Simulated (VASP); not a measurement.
A convergence study with VASP on CsI (CsCl type): a few settings are varied, all else stays as given below, so the limit is that of these other settings. The cell's lengths are 1 % over those of the tabulated start and one atom is moved, so it is off equilibrium.

```
CELL_PARAMETERS angstrom
      4.61570     0.00000     0.00000
      0.00000     4.61570     0.00000
      0.00000     0.00000     4.61570
ATOMIC_POSITIONS crystal
  Cs 0.00000 0.00000 0.00000
  I  0.51313 0.50000 0.50000
```

These are PBE GGA, VASP's PBE PAW potentials (set 64) (plane waves; VASP) values and carry that method's errors. The last row used: LREAL = Auto, 600 eV cut-off, 5×5×5 Γ-centred mesh, Gaussian smearing of 0.050 eV, potentials Cs_sv I. It is not the converged limit: LREAL = Auto projects in real space, which is approximate, and its largest force of 0.030 eV/Å compares with 0.040 for LREAL = .FALSE. at the same cut-off and PREC. The LREAL = .FALSE. rows are the reference.

```
setting                                        E (eV/atom)  pressure (GPa)  largest force (eV/Å)  plane waves
---------------------------------------------  -----------  --------------  --------------------  -----------
ENCUT = 300, LREAL = .FALSE., PREC = Normal        -2.7189            0.37                 0.040         1189
ENCUT = 400, LREAL = .FALSE., PREC = Normal        -2.7185            0.39                 0.040         1795
ENCUT = 500, LREAL = .FALSE., PREC = Normal        -2.7186            0.39                 0.040         2517
ENCUT = 600, LREAL = .FALSE., PREC = Normal        -2.7186            0.40                 0.040         3295
ENCUT = 500, LREAL = .FALSE., PREC = Accurate      -2.7186            0.39                 0.040         2517
ENCUT = 600, LREAL = .FALSE., PREC = Accurate      -2.7186            0.40                 0.040         3295
ENCUT = 300, LREAL = Auto, PREC = Normal           -2.7189            0.36                 0.046         1189
ENCUT = 400, LREAL = Auto, PREC = Normal           -2.7188            0.38                 0.044         1795
ENCUT = 500, LREAL = Auto, PREC = Normal           -2.7195            0.39                 0.040         2517
ENCUT = 600, LREAL = Auto, PREC = Normal           -2.7192            0.38                 0.043         3295
ENCUT = 300, LREAL = Auto, PREC = Accurate         -2.7188            0.37                 0.042         1189
ENCUT = 400, LREAL = Auto, PREC = Accurate         -2.7185            0.39                 0.039         1795
ENCUT = 500, LREAL = Auto, PREC = Accurate         -2.7190            0.40                 0.040         2517
ENCUT = 600, LREAL = Auto, PREC = Accurate         -2.7189            0.40                 0.030         3295
```

Left out are rungs that failed or repeat a setting and relaxations that didn't move; long series are thinned to 24 rows.

The compound is CsI in the CsCl type structure. The cell was not relaxed at this level, it is distorted from the ideal structure.
